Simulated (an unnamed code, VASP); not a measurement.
# SnGe in two plane-wave programs, part 2 of 2

One calculation is typed for both programs; each brings its own data sets. How far apart do they land? The cell is generated by rule, not measured, and may not be a known phase. The cell is taken from a series of runs on this material, whose earlier steps may have relaxed, scaled, displaced or heated it; both programs get it as it stands.

VASP 6.6.1 and the unnamed code.

So far: Set-up; VASP: relaxation of cell and atoms, LDA.

## 2. VASP: relaxation of cell and atoms, LDA (continued)

Level of this step: LDA; plane waves and PAW (Ge_d, Sn_d); invented cell (VASP).

Numbers of over 12 decimals in the logs are rounded to 6 here.

OUTCAR, selected parts (step 2):

```text
ion  position               nearest neighbor table
   1  0.000  0.000  0.016-   2 2.51   2 2.51   4 2.62   4 2.62
   2  0.500  0.000  0.234-   1 2.51   1 2.51   3 2.62   3 2.62
   3  0.500  0.500  0.482-   2 2.62   2 2.62   4 2.75   4 2.75
   4  0.000  0.500  0.768-   1 2.62   1 2.62   3 2.75   3 2.75

  LATTYP: Found a simple orthorhombic cell.
 ALAT       =     4.2640210000
 B/A-ratio  =     1.0046472567
 C/A-ratio  =     1.4292499967

 Subroutine GETGRP returns: Found  8 space group operations
 (whereof  4 operations were pure point group operations)

The static configuration has the point symmetry C_2v.
 The point group associated with its full space group is D_2h.

   k-points           NKPTS =    320   k-points in BZ     NKDIM =    320   number of bands    NBANDS=     34

   dimension x,y,z NGX =    32 NGY =   32 NGZ =   48
   dimension x,y,z NGXF=    64 NGYF=   64 NGZF=   96

   ENCUT  =  500.0 eV  36.75 Ry    6.06 a.u.   7.77  7.81 11.11*2*pi/ulx,y,z

   NELECT =      56.0000    total number of electrons

 k-points in reciprocal lattice and weights: Points of the shifted mesh
   0.06250000  0.06250000  0.10000000       0.003
   0.06250000  0.06250000  0.30000000       0.003
   0.06250000  0.06250000  0.50000000       0.003
   0.06250000  0.06250000  0.70000000       0.003
   0.06250000  0.06250000  0.90000000       0.003
   0.06250000  0.18750000  0.10000000       0.003
   0.06250000  0.18750000  0.30000000       0.003
   0.06250000  0.18750000  0.50000000       0.003
   0.06250000  0.18750000  0.70000000       0.003
[...]
0.93750000  0.93750000  0.70000000       0.003
   0.93750000  0.93750000  0.90000000       0.003

 average (electrostatic) potential at core
       1 -74.8947       2 -74.8947       3-101.4256       4-101.4256

 E-fermi :   5.2941

 k-point     1 :       0.0625    0.0625    0.1000
  band No.  band energies     occupation
    ...
     24       2.2776      2.00000
     25       2.4242      2.00000
     26       3.6024      2.00000
     27       5.0217      2.00000
     28       5.2941      0.99999
     29       5.6581      0.00000
     30       6.2974      0.00000
     31       6.7573      0.00000
     32       7.6962      0.00000
     33       8.0491      0.00000
    ...

 k-point     2 :       0.0625    0.0625    0.3000
  band No.  band energies     occupation
    ...
     24       2.0250      2.00000
     25       2.6955      2.00000
     26       2.7793      2.00000
     27       4.2261      2.00000
     28       4.6667      2.00000
     29       6.0637      0.00000
     30       6.5986      0.00000
     31       7.2320      0.00000
     32       7.8501      0.00000
     33       8.9333      0.00000
    ...

 k-point     3 :       0.0625    0.0625    0.5000
  band No.  band energies     occupation
    ...
     24       0.9036      2.00000
     25       2.8662      2.00000
     26       3.1611      2.00000
     27       3.7069      2.00000
     28       4.0727      2.00000
     29       6.2668      0.00000
     30       6.5326      0.00000
     31       7.6142      0.00000
     32       8.2706      0.00000
     33       9.7957      0.00000
    ...

  Total        0.0052555      0.0047707      0.0037656      0.0000000      0.0000000      0.0000000
  in kB        0.0755967      0.0686240      0.0541662      0.0000000      0.0000000      0.0000000
  external PRESSURE =       0.0661290 kB  Pullay stress =       0.0000000 kB

  energy-cutoff  :      500.00
  volume of cell :      111.38
      direct lattice vectors                 reciprocal lattice vectors
     4.264908471  0.000000000  0.000000000     0.234471620  0.000000000  0.000000000
     0.000000000  4.284542719  0.000000000     0.000000000  0.233397136  0.000000000
     0.000000000  0.000000000  6.095417224     0.000000000  0.000000000  0.164057679

 POSITION                                       TOTAL-FORCE (eV/Angst)
 -----------------------------------------------------------------------------------
      0.00000      0.00000      0.09758         0.000000      0.000000     -0.000631
      2.13245      0.00000      1.42628         0.000000      0.000000      0.000631
      2.13245      2.14227      2.93970         0.000000      0.000000      0.000435
      0.00000      2.14227      4.67957         0.000000      0.000000     -0.000435
 -----------------------------------------------------------------------------------
    total drift:                                0.000546     -0.000488     -0.000850

  FREE ENERGIE OF THE ION-ELECTRON SYSTEM (eV)
  ---------------------------------------------------
  free  energy   TOTEN  =       -19.0873820014 eV

  energy  without entropy=      -19.0870999066  energy(sigma->0) =      -19.08724095

 reached required accuracy - stopping structural energy minimisation

 total charge
# of ion       s       p       d       tot
------------------------------------------
    1        1.160   1.193  10.009  12.362
    2        1.160   1.193  10.009  12.362
    3        1.167   1.279   9.982  12.428
    4        1.167   1.279   9.982  12.428
--------------------------------------------------
tot          4.654   4.945  39.981  49.580

[... 3 further parts left out ...]
```

CONTCAR:

```
SnGe
   1.00000000000000
     4.2649084708309708    0.0000000000000000    0.0000000000000000
     0.0000000000000000    4.2845427188794067    0.0000000000000000
     0.0000000000000000    0.0000000000000000    6.0954172240302009
  Ge              Sn
     2     2
Direct
     0.0000000000000000    0.0000000000000000    0.0160080215357067
     0.4999998827000027    0.0000000000000000    0.2339919784642933
     0.4999998827000027    0.5000001167000008    0.4822810349911772
     0.0000000000000000    0.5000001167000008    0.7677191291088239
```

## 3. The unnamed code: relaxation of cell and atoms, LDA

The unnamed code runs on its PAW soft_1 files.

The same cell, functional (in two slightly different forms), mesh and smearing now go to the unnamed code, which takes its cutoff from its data sets.

input.yaml reads:

```yaml
crystal:
  lattice:
    - [4.2640206563, 0.0, 0.0]
    - [0.0, 4.2838373811, 0.0]
    - [0.0, 0.0, 6.0943523865]
  atoms:
    - { symbol: Ge, position: [0.0, 0.0, 0.0160108708] }
    - { symbol: Ge, position: [0.5, 0.0, 0.2339891292] }
    - { symbol: Sn, position: [0.5, 0.5, 0.4822846581] }
    - { symbol: Sn, position: [0.0, 0.5, 0.7677153419] }
kpoints:
  mp_grid: { grid: [8, 8, 5], shift: [0.5, 0.5, 0.5] }
hamiltonian:
  xc: lda
  pseudopotentials: { kind: paw, paw: { folder: soft_1 }, xc_functional: pbe }
scf:
  occupations: { method: gaussian, width: 0.02 }
output:
  forces: true
  stress: true
  eigenvalues: true
relax:
  adjacent_minimum: "off"
  f_tol: 0.001
  max_steps: 60
  cell: { stress_tol: 0.01 }
```

Command:

```
dft run input.yaml --threads 4 --pin off --max-ram 16384MiB --backend cpu --events-out ev --progress --plain --runs-dir out
```

The log of the run:

```text
Engine: dft, aarch64-unknown-linux-gnu
Pseudopotentials: kind: paw
Pseudopotential: Ge, paw, valence charge 14, recommended cutoff 420 eV (normal), soft_1/Ge.paw
Pseudopotential: Sn, paw, valence charge 14, recommended cutoff 420 eV (normal), soft_1/Sn.paw
Functional definition: SPW92
  exchange = slater_x
  correlation = pw_c
Crystal: 4 atoms, lattice volume = 111.322 Å³
Basis set: ecut = 420 eV, 2169 PW (Γ)
Bands: 34, of which v1, the nominal top of the filled ones, is band 28 counted from 1 (27 counted from 0)
Symmetry: 8 space group operations
Space group: Pmma (ITA 51), of the structure as read, at distance tolerance 4.8e-5 Å
k-points: 48 of 320
Non-local potential: Ge, projectors of the file, l = 0: 2, l = 1: 2, l = 2: 3, l = 3: 1
Non-local potential: Sn, projectors of the file, l = 0: 2, l = 1: 2, l = 2: 2, l = 3: 1
PAW form: soft (Blöchl's): semilocal exchange-correlation on the pseudo side does not see the compensation charge
PAW frozen core: Ge, regenerated for the run's functional, and the local potential with it (the file was generated under x = pbe(κ = 0.804, μ = 0.219515), c = pbe(β = 0.066725))
PAW frozen core: Sn, regenerated for the run's functional, and the local potential with it (the file was generated under x = pbe(κ = 0.804, μ = 0.219515), c = pbe(β = 0.066725))
PAW one-centre angular grid: Ge, 590 points (default); XC on 64 Gauss nodes
PAW one-centre angular grid: Sn, 590 points (default); XC on 64 Gauss nodes
Initial density: superposition of atomic densities (chi_scale 0.1, normalization cell, long waves kept (reshape's long-wave potential 0.01 eV rms))
Initial wavefunctions: pseudopotential atomic-orbital guess
Functional: x = slater, c = lda
SCF iter   1: F=—  HF=-20190.614619 eV  |F-HF|=—  |Δ(HF+E_count)|=         —  Δρ=2.73e-2  dr2=8.72e-1  ethr=3.10e-3  ⟨swp⟩=7.0  Hψ=7414  notcnv=0
preconditioner: auto → Resta (q_TF=auto, 2.433 Å⁻¹)  ε∞=2.6  [insulator: Δε(μ)=0.120 eV  Ē_g=20.875 eV  σ=0.020 eV  W_gap=0.50  n_scr=28 (ndim 8)  ℏωp=26.3 eV  f_vac=0.001  D(μ)=1.41/eV (n_scr^D=6)  ε∞_Penn≈2.6]
SCF iter   2: F=—  HF=-20190.428871 eV  |F-HF|=—  |Δ(HF+E_count)|=   1.86e-1  Δρ=1.52e-2  dr2=2.84e-1  ethr=1.56e-3  ⟨swp⟩=2.0  Hψ=2220  notcnv=0  defer=82
SCF iter   3: F=—  HF=-20190.355107 eV  |F-HF|=—  |Δ(HF+E_count)|=   7.38e-2  Δρ=1.43e-3  dr2=2.88e-3  ethr=5.08e-4  ⟨swp⟩=2.3  Hψ=2154  notcnv=0  defer=82
SCF iter   4: F=—  HF=-20190.355263 eV  |F-HF|=—  |Δ(HF+E_count)|=   1.56e-4  Δρ=7.27e-4  dr2=5.14e-4  ethr=5.14e-6  ⟨swp⟩=2.0  Hψ=3099  notcnv=0  defer=82
SCF iter   5: F=—  HF=-20190.355430 eV  |F-HF|=—  |Δ(HF+E_count)|=   1.67e-4  Δρ=2.28e-4  dr2=6.35e-5  ethr=9.18e-7  ⟨swp⟩=2.0  Hψ=2885  notcnv=0  defer=82
SCF iter   6: F=—  HF=-20190.355393 eV  |F-HF|=—  |Δ(HF+E_count)|=   3.69e-5  Δρ=6.92e-5  dr2=7.41e-6  ethr=1.13e-7  ⟨swp⟩=2.0  Hψ=2924  notcnv=0  defer=82
SCF iter   7: F=—  HF=-20190.355393 eV  |F-HF|=—  |Δ(HF+E_count)|=   4.93e-7  Δρ=2.02e-5  dr2=2.74e-7  ethr=1.32e-8  ⟨swp⟩=2.9  Hψ=2417  notcnv=0  defer=82
SCF iter   8: F=-20190.355393 eV  HF=-20190.355393 eV  |F-HF|=2.28e-9  |Δ(HF+E_count)|=   2.38e-7  Δρ=3.99e-6  dr2=1.98e-8  ethr=1.79e-10  ⟨swp⟩=11.0  Hψ=7832  notcnv=0
SCF 1 converged in 8 iterations: F = -20190.355393 eV  dr2 = 1.98e-8
  greatest PAW one-centre occupation: 0.998 electrons in one spin orbital (limit 2), on the Ge atom at site 1 (counted from 0), in its partial waves of l = 2
relax step   1: F+E_penalty+E_count = -20190.35539309 eV  Δ(F+E_penalty+E_count) = +0.000e0 eV  max|allowed force component| = 3.428e-4 eV/Å  Δτ_max = 0.0000 Å  P = +0.000 GPa  Ω = 111.322 Å³  (8 SCF iters, dr2 threshold 1.00e-7 eV, accepted)
Initial density: handed on by an earlier stage of this run
Initial wavefunctions: pseudopotential atomic-orbital guess (no wavefunctions were taken with the density)
iter 1 solved again at ethr=1.03e-7 eV; its pass at ethr=3.10e-3 eV (dr2=5.75e-5 eV) is discarded
SCF iter   1: F=—  HF=-20190.355394 eV  |F-HF|=—  |Δ(HF+E_count)|=         —  Δρ=4.15e-6  dr2=2.07e-8  ethr=1.03e-7  ⟨swp⟩=3.2  Hψ=11492  notcnv=0
eigensolver tolerance schedule: the retry pair's looser diagonalisation over-reported the residual by 2775.84 of it (diagonalisation noise at 0.10 of the residual, at the tolerance the schedule requests for it); recorded, not acted on — ethr = c·dr2/N_el stays at c = 1.0e-1
preconditioner: auto → LDOS  [insulator: Δε(μ)=0.202 eV  Ē_g=21.005 eV  σ=0.020 eV  W_gap=0.50  n_scr=28 (ndim 8)  ℏωp=26.3 eV  f_vac=0.065  D(μ)=1.41/eV (n_scr^D=6)  ε∞_Penn≈2.6  β→1.0]
SCF iter   2: F=—  HF=-20190.355393 eV  |F-HF|=—  |Δ(HF+E_count)|=   1.10e-6  Δρ=3.05e-6  dr2=1.28e-8  ethr=3.70e-11  ⟨swp⟩=3.1  Hψ=3292  notcnv=0
SCF iter   3: F=—  HF=-20190.355393 eV  |F-HF|=—  |Δ(HF+E_count)|=   6.13e-9  Δρ=5.05e-7  dr2=3.14e-10  ethr=2.28e-11  ⟨swp⟩=2.0  Hψ=2497  notcnv=0
SCF iter   4: F=—  HF=-20190.355393 eV  |F-HF|=—  |Δ(HF+E_count)|=  1.16e-10  Δρ=1.23e-7  dr2=1.22e-11  ethr=1.00e-12  ⟨swp⟩=2.0  Hψ=2977  notcnv=0
SCF iter   5: F=—  HF=-20190.355393 eV  |F-HF|=—  |Δ(HF+E_count)|=  2.18e-11  Δρ=4.12e-8  dr2=2.12e-12  ethr=1.00e-12  ⟨swp⟩=6.6  Hψ=7971  notcnv=0
SCF iter   6: F=-20190.355393 eV  HF=-20190.355393 eV  |F-HF|=0.00e0  |Δ(HF+E_count)|=    0.00e0  Δρ=1.12e-8  dr2=2.65e-13  ethr=1.00e-12  ⟨swp⟩=5.5  Hψ=6261  notcnv=0
SCF 2 converged in 6 iterations: F = -20190.355393 eV  dr2 = 2.65e-13
relax step   2: F+E_penalty+E_count = -20190.35539310 eV  Δ(F+E_penalty+E_count) = -8.142e-9 eV  max|allowed force component| = 3.420e-4 eV/Å  Δτ_max = 0.0000 Å  P = +0.000 GPa  Ω = 111.322 Å³  stress off target by 1.30e-3 GPa  SCF on the basis re-selected at this cell (its energy is not comparable with the rows above)  (6 SCF iters)
basis re-selected at this cell: Δ(F+E_penalty+E_count) = -8.142e-9 eV, ΔP = -0.000 GPa vs the last step (what re-selecting the basis moved, of the pressure what is left beyond the Pulay correction that the steps carried, after the strain that the cell walked since its last selection, with what the two solves' SCF thresholds leave and, on support functions, any second-order correction that the steps lacked; it is no m [...]
SCF converged after 6 iterations
Free energy (F): -20190.355393 eV
Harris-Foulkes:  -20190.355393 eV  (|F-HF|=0.00e0)
Internal energy: -20190.355111 eV  (E = F + TS)
E sigma→0 (E₀):  -20190.355252 eV
Entropy (-TS):   -0.000282 eV (-0.071 meV/atom)
Fermi energy:    8.064721 eV
--- Per-component energies (eV) ---
  E_band       = -556.450610
  E_kinetic    = 526.142995
  E_local      = -7203.003199  (includes V_loc(G=0)·N_el)
  E_nonlocal   = 739.589319
  E_hartree    = 3457.441488
  E_xc         = -393.183727
  E_vxc        = -293.965072  (∫ρ·V_xc dr)
  E_paw        = -12318.998019  (= ΣΔE_a)
  E_vpaw       = -1240.098200  (= ΣTr[D̂ρ^β])
  E_aug_tail   = 0.000574  (compensation charges beyond the density's cutoff)
  E_ewald      = -5003.010976
  E_core_change = 4.666435  (= ΣΔE_core)
  E_smearing   = -0.000282  (= −TS)
  E_closure    = 0.000000  (closes the sum)
  Σ components = -20190.355393   (vs F -20190.355393, Δ=0.00e0)
--- Forces (eV/Å), atoms counted from 1 ---
  atom   1  Ge     0.00000000     0.00000000    -0.00034200
  atom   2  Ge     0.00000000     0.00000000     0.00034200
  atom   3  Sn     0.00000000     0.00000000    -0.00008313
  atom   4  Sn     0.00000000     0.00000000     0.00008313
  max |Σ_I F_I| component: 0.00e0 eV/Å
--- Stress (GPa, compression-positive) ---
        0.001013       0.000000       0.000000
        0.000000      -0.001304       0.000000
        0.000000       0.000000       0.000320
  P = ⅓ Tr σ = 0.0000 GPa (0.000 kbar)
--- Band table (eV; the first three rows and the last of 48) ---
  k-point 0: bands = [... 24 lower, 5.1965, 6.3481, 7.7937, 8.0647, 8.4247, 9.0663, 9.5136, 10.4689, ... 2 higher]
  k-point 1: bands = [... 24 lower, 5.4633, 5.5506, 6.9981, 7.4381, 8.8331, 9.3678, 9.9896, 10.6162, ... 2 higher]
  k-point 2: bands = [... 24 lower, 5.6375, 5.9330, 6.4784, 6.8451, 9.0355, 9.3044, 10.3758, 11.0283, ... 2 higher]
  k-point 47: bands = [... 24 lower, 4.3248, 4.3557, 4.9991, 5.1150, 10.9093, 11.1844, 11.9018, 11.9956, ... 2 higher]
--- Relaxed structure (1 steps of the walk, 1 accepted, 1 SCFs on fresh bases) ---
  F+E_penalty+E_count = -20190.35539310 eV   max|allowed force component| = 3.420e-4 eV/Å   (the final SCF, on the basis selected at the relaxed cell)
  cell:  # Å, volume = 111.3217 Å³
    - [4.2640206563, 0.0, 0.0]
    - [0.0, 4.2838373811, 0.0]
    - [0.0, 0.0, 6.0943523865]
  atoms:
    - { symbol: Ge, position: [0.0, 0.0, 0.0160108708] }
    - { symbol: Ge, position: [0.5, 0.0, 0.2339891292] }
    - { symbol: Sn, position: [0.5, 0.5, 0.482285] }
    - { symbol: Sn, position: [0.0, 0.5, 0.7677153419] }
```

It took 7.4 s on 4 threads of Arm Neoverse V1, shared host; peak memory 0.49 GiB.

## 4. Comparison

Known differences besides the potentials themselves: the two LDA forms differ slightly; the cutoff is 420 eV in the unnamed code and 500 eV in VASP; VASP's log shows a relativistic correction to its local exchange, the unnamed code's none; the unnamed code adds a Pulay correction to the stress that steers its cell, VASP none. Total energies have different zeros and are not compared.

Compared:

```
                                         quantity  unnamed   VASP  difference
                                      volume (Å³)  111.32  111.38     -0.05 %
edge a after relaxation, in the typed setting (Å)   4.264   4.265     -0.02 %
edge b after relaxation, in the typed setting (Å)   4.284   4.285     -0.02 %
edge c after relaxation, in the typed setting (Å)   6.094   6.095     -0.02 %
```

## 5. Summary of results

```json
{
  "difference in volume (relaxation of cell and atoms, LDA)": "-0.055 %"
}
```

In words: The difference in volume is -0.055 % (relaxation of cell and atoms, LDA), within the 1.2 % picked in this series as the mark of a large difference, as far as the stopping tolerances let one tell. How closely two codes agree says nothing of how well the functional describes the real material.

[Lines on the potential files, build, host, timing and source positions are cut from VASP's logs without a mark.]

[Logs are printed without paths, hosts, clocks, repeated set-up lines and the standing remarks that a program may print on its own settings, such as how far it seeks lower states.]

[Hosts, paths, dates, database ids (printed as entryN), source tags and the programs' standing remarks are cut or masked in the printed files.]

[VASP runs that did not converge can be left out without a line of their own.]
